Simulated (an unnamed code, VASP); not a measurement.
# Tl2PtC2: VASP beside the unnamed code

One calculation is typed for both programs; each brings its own data sets. How far apart do they land? The cell is generated by rule, not measured, and may not be a known phase. The cell is taken from a series of runs on this material, whose earlier steps may have relaxed, scaled, displaced or heated it; both programs get it as it stands.

Program: the unnamed code. Level of theory: plane waves, with VASP 6.6.1 beside it; PBEsol. Results are calculated unless marked as measured.

The structure was built from a prototype and need not be the compound's stable phase.

### Step 1. The structure

Symmetry: P-3m1, No. 164, trigonal system. The conventional cell has a = 4.907 Å, b = 4.907 Å, c = 5.210 Å, α = 90.00°, β = 90.00°, γ = 120.00°. Nearest to Tl lie 3 C at 2.98 Å and 3 Pt at 3.02 Å. Nearest to Pt lie 2 C at 1.97 Å and 6 Tl at 3.02 Å. Nearest to C lie 1 C at 1.27 Å and 1 Pt at 1.97 Å. Farther neighbours are not listed.

As a file:

```cif
data_structure
_symmetry_space_group_name_H-M 'P-3m1'
_symmetry_Int_Tables_number 164
_cell_length_a 4.9068
_cell_length_b 4.9068
_cell_length_c 5.2095
_cell_angle_alpha 90.000
_cell_angle_beta 90.000
_cell_angle_gamma 120.000
_cell_volume 108.63
loop_
_atom_site_label
_atom_site_type_symbol
_atom_site_symmetry_multiplicity
_atom_site_Wyckoff_symbol
_atom_site_fract_x
_atom_site_fract_y
_atom_site_fract_z
_atom_site_occupancy
Tl1 Tl 2 d 0.33333 0.66667 0.79661 1
Pt1 Pt 1 a 0.00000 0.00000 0.00000 1
C1 C 2 c 0.00000 0.00000 0.62184 1
```

### Step 2. The unnamed code: zone-centre phonons, PBEsol

The unnamed code runs on its default PAW (the set named soft_2) files.

Second derivatives magnify differences that forces hide, and they need a tight electronic threshold.

input.yaml reads:

```yaml
crystal:
  lattice:
    - [4.9068469888, -3.3938e-06, 0.0]
    - [-2.4534205553, 4.2494558416, 0.0]
    - [0.0, 0.0, 5.2095241648]
  atoms:
    - { symbol: Tl, position: [0.3333333333, 0.6666666667, 0.7966088505] }
    - { symbol: Tl, position: [0.6666666667, 0.3333333333, 0.2033911495] }
    - { symbol: Pt, position: [0.0, 0.0, 0.0] }
    - { symbol: C, position: [0.0, 0.0, 0.6218403294] }
    - { symbol: C, position: [0.0, 0.0, 0.3781596706] }
kpoints:
  mp_grid: { grid: [10, 10, 6] }
hamiltonian:
  xc: pbesol
scf:
  occupations: { method: methfessel_paxton, width: 0.15 }
output:
  eigenvalues: true
phonons:
  method: dfpt
```

Run with:

```
> dft run input.yaml --threads 8 --pin off --max-ram 14336MiB --backend cpu --events-out ev --progress --plain --runs-dir out
```

Numbers of over 12 decimals in the logs are rounded to 6 here.

The program printed:

```text
Engine: dft, aarch64-unknown-linux-gnu
Pseudopotentials: kind: paw
Pseudopotential: Tl, paw, valence charge 13, recommended cutoff 420 eV (normal), Tl.paw
Pseudopotential: Pt, paw, valence charge 18, recommended cutoff 420 eV (normal), Pt.paw
Pseudopotential: C, paw, valence charge 4, recommended cutoff 420 eV (normal), C.paw
Functional definition: PBEsol
  exchange = pbesol_x
  correlation = pbesol_c
Crystal: 5 atoms, lattice volume = 108.626 Å³
Basis set: ecut = 420 eV, 2123 PW (Γ), exchange–correlation on 72×72×72 points (8 copies of the dense FFT grid, shifted against one another)
Bands: 32, of which v1, the nominal top of the filled ones, is band 26 counted from 1 (25 counted from 0)
Symmetry: 12 space group operations
k-points: 172 of 600 (irreducible under 2 space group operations, time reversal used)
Non-local potential: Tl, projectors of the file, l = 0: 2, l = 1: 2, l = 2: 2, l = 3: 1
Non-local potential: Pt, projectors of the file, l = 0: 3, l = 1: 2, l = 2: 2, l = 3: 1
Non-local potential: C, projectors of the file, l = 0: 2, l = 1: 2, l = 2: 1
PAW form: soft (Blöchl's): semilocal exchange-correlation on the pseudo side does not see the compensation charge
PAW frozen core: Tl, regenerated for the run's functional, and the local potential with it (the file was generated under x = pbe(κ = 0.804, μ = 0.219515), c = pbe(β = 0.066725))
PAW frozen core: Pt, regenerated for the run's functional, and the local potential with it (the file was generated under x = pbe(κ = 0.804, μ = 0.219515), c = pbe(β = 0.066725))
PAW frozen core: C, regenerated for the run's functional, and the local potential with it (the file was generated under x = pbe(κ = 0.804, μ = 0.219515), c = pbe(β = 0.066725))
PAW one-centre angular grid: Tl, 590 points (default); XC on 64 Gauss nodes
PAW one-centre angular grid: Pt, 590 points (default); XC on 64 Gauss nodes
PAW one-centre angular grid: C, 110 points (default); XC on 64 Gauss nodes
Initial density: superposition of atomic densities (neutral atoms: chi_scale 0, normalization atom), corrected by the library's trained network
Initial wavefunctions: pseudopotential atomic-orbital guess
Functional: x = pbesol(κ = 0.804, μ = 0.123457), c = pbesol(β = 0.046)
SCF iter   1: F=—  HF=-35466.010154 eV  |F-HF|=—  |Δ(HF+E_count)|=         —  Δρ=4.18e-3  dr2=1.72e-2  ethr=1.77e-3  ⟨swp⟩=5.7  Hψ=21721  notcnv=0
preconditioner: auto → Resta (q_TF=auto, 2.413 Å⁻¹)  ε∞=5.6  [insulator: Δε(μ)=0.154 eV  Ē_g=11.014 eV  σ=0.150 eV  W_gap=0.57  n_scr=22 (ndim 8)  ℏωp=23.6 eV  f_vac=0.065  D(μ)=0.20/eV (n_scr^D=0)  ε∞_Penn≈5.6]
SCF iter   2: F=—  HF=-35466.008955 eV  |F-HF|=—  |Δ(HF+E_count)|=   1.20e-3  S|Δr|=    0.00e0  Δρ=1.89e-3  dr2=2.92e-3  ethr=3.31e-5  ⟨swp⟩=2.1  Hψ=9822  notcnv=0
SCF iter   3: F=—  HF=-35466.009281 eV  |F-HF|=—  |Δ(HF+E_count)|=   3.26e-4  S|Δr|=    0.00e0  Δρ=6.70e-4  dr2=9.44e-4  ethr=5.62e-6  ⟨swp⟩=3.0  Hψ=9865  notcnv=0
SCF iter   4: F=—  HF=-35466.009410 eV  |F-HF|=—  |Δ(HF+E_count)|=   1.29e-4  S|Δr|=    0.00e0  Δρ=3.49e-4  dr2=2.00e-4  ethr=1.82e-6  ⟨swp⟩=2.0  Hψ=7189  notcnv=0
SCF iter   5: F=—  HF=-35466.009504 eV  |F-HF|=—  |Δ(HF+E_count)|=   9.33e-5  S|Δr|=    0.00e0  Δρ=1.03e-4  dr2=2.04e-5  ethr=3.86e-7  ⟨swp⟩=2.0  Hψ=7131  notcnv=0
SCF iter   6: F=—  HF=-35466.009533 eV  |F-HF|=—  |Δ(HF+E_count)|=   2.96e-5  S|Δr|=    0.00e0  Δρ=2.85e-5  dr2=1.48e-6  ethr=3.92e-8  ⟨swp⟩=2.0  Hψ=7612  notcnv=0
SCF iter   7: F=—  HF=-35466.009535 eV  |F-HF|=—  |Δ(HF+E_count)|=   2.39e-6  S|Δr|=    0.00e0  Δρ=9.23e-6  dr2=9.54e-8  ethr=2.84e-9  ⟨swp⟩=2.0  Hψ=8935  notcnv=0
SCF iter   8: F=—  HF=-35466.009536 eV  |F-HF|=—  |Δ(HF+E_count)|=   1.05e-7  S|Δr|=    0.00e0  Δρ=1.81e-6  dr2=3.86e-9  ethr=1.84e-10  ⟨swp⟩=2.0  Hψ=8941  notcnv=0
SCF iter   9: F=—  HF=-35466.009536 eV  |F-HF|=—  |Δ(HF+E_count)|=   6.24e-9  S|Δr|=    0.00e0  Δρ=4.31e-7  dr2=2.06e-10  ethr=7.42e-12  ⟨swp⟩=2.0  Hψ=8902  notcnv=0
SCF iter  10: F=-35466.009536 eV  HF=-35466.009536 eV  |F-HF|=7.28e-12  |Δ(HF+E_count)|=  3.35e-10  S|Δr|=    0.00e0  Δρ=7.25e-8  dr2=6.49e-12  ethr=1.00e-12  ⟨swp⟩=8.6  Hψ=31929  notcnv=0
SCF 1 converged in 10 iterations: F = -35466.009536 eV  dr2 = 6.49e-12
  greatest PAW one-centre occupation: 1.000 electrons in one spin orbital (limit 2), on the Pt atom at site 2 (counted from 0), in its partial waves of l = 0
DFPT response loops at Γ: preconditioner auto → Kerker (q_TF=auto, 2.413 Å⁻¹) (partly filled bands, converged f_vac=0.071); β = 1.00, the filter's whole step (`scf.mixing.beta` (0.50) is not read by the response loops under this deck's `scf.mixing.preconditioner`; to damp them name `kerker` or `kerker_dos`, under which they read `scf.mixing.beta`, and type it under 1.00, their step now; both keys bind the ground state too); Broyden in place of MSR1
SCF converged after 10 iterations
Stability not checked: this state was not tested for a lower state beside it, because cold or Methfessel-Paxton smearing, or corrected tetrahedra, fill the levels in a way that the test cannot read (fill_not_monotonic; see scf.lower_state_search)
Free energy (F): -35466.009536 eV
Harris-Foulkes:  -35466.009536 eV  (|F-HF|=7.28e-12)
Internal energy: -35466.010437 eV  (E = F + TS)
E sigma→0 (E₀):  -35466.009761 eV
Entropy (-TS):   0.000902 eV (0.180 meV/atom)
Fermi energy:    8.917419 eV
Step filling:    the computed levels leave a gap of 0.0027 eV = 0.0 smearing widths at the electron count; against every level under it full and every level over it empty, smearing changes F+E_penalty+E_count by -0.341 meV and its σ→0 estimate by -0.566 meV
--- Per-component energies (eV) ---
  E_band       = -390.579752
  E_kinetic    = 1478.142750
  E_local      = -5161.838534  (includes V_loc(G=0)·N_el)
  E_nonlocal   = 897.287707
  E_hartree    = 1974.071799
  E_xc         = -811.167953
  E_vxc        = -702.199009  (∫ρ·V_xc dr)
  E_paw        = -29540.480550  (= ΣΔE_a)
  E_vpaw       = -850.116580  (= ΣTr[D̂ρ^β])
  E_aug_tail   = 0.000282  (compensation charges beyond the density's cutoff)
  E_ewald      = -4302.431651
  E_core_change = 0.405712  (= ΣΔE_core)
  E_smearing   = 0.000902  (= −TS)
  E_closure    = 0.000000  (closes the sum)
  Σ components = -35466.009536   (vs F -35466.009536, Δ=0.00e0)
--- Band table (eV; the first three rows and the last of 172) ---
  k-point 0: bands = [... 22 lower, 5.9323, 5.9323, 6.2152, 8.2675, 11.5861, 12.0655, 12.0655, 13.0281, ... 2 higher]
  k-point 1: bands = [... 22 lower, 6.1671, 6.4737, 6.4737, 8.5947, 11.3908, 11.7896, 11.7896, 12.8310, ... 2 higher]
  k-point 2: bands = [... 22 lower, 6.4734, 7.5097, 7.5097, 9.1803, 10.8630, 10.8630, 11.1155, 12.8118, ... 2 higher]
  k-point 171: bands = [... 22 lower, 6.2828, 6.3515, 7.2973, 7.7195, 9.9958, 10.3576, 13.0430, 13.1212, ... 2 higher]
--- Phonons (Γ-DFPT): 6 representative perturbations + reference, on 172 of 600 k-points (Σ response iterations 20) ---
  k mesh reduced under 2 symmetry operations, with k and −k counted as one. Each operation leaves every solved perturbation unchanged. A smaller set is not used because it would not reduce the number of displacements times k-points to solve
  ASR residual: 4.704e-5 → 0.000e0 eV/Å²; symmetrization residual: 2.528e-4 eV/Å²
  ASR residual per site (eV/Å²): 3.42e-5 3.42e-5 4.70e-5 1.75e-5 1.75e-5
  Γ frequencies (cm⁻¹): 0.00 0.00 0.00 11.46 46.14 66.34 66.34 86.45 86.45 244.01 244.01 385.94 385.94 575.39 1816.54
  non-analytic LO–TO correction: not included (Born effective charges unavailable; polar crystals: no LO–TO splitting at Γ)
```

The job ended after 50 s (8 threads of Arm Neoverse V2, shared host; peak memory 2.1 GiB).

The column dr2 measures how far the density is from self-consistency, as an energy; F and HF (Harris–Foulkes) agree once it is small.

[end of part 1 of 3]

[Lines on the potential files, build, host, timing and source positions are cut from VASP's logs without a mark.]

[Logs are printed without paths, hosts, clocks, repeated set-up lines and the standing remarks that a program may print on its own settings, such as how far it seeks lower states.]

[Hosts, paths, dates, database ids (printed as entryN), source tags and the programs' standing remarks are cut or masked in the printed files.]

[VASP runs that did not converge can be left out without a line of their own.]
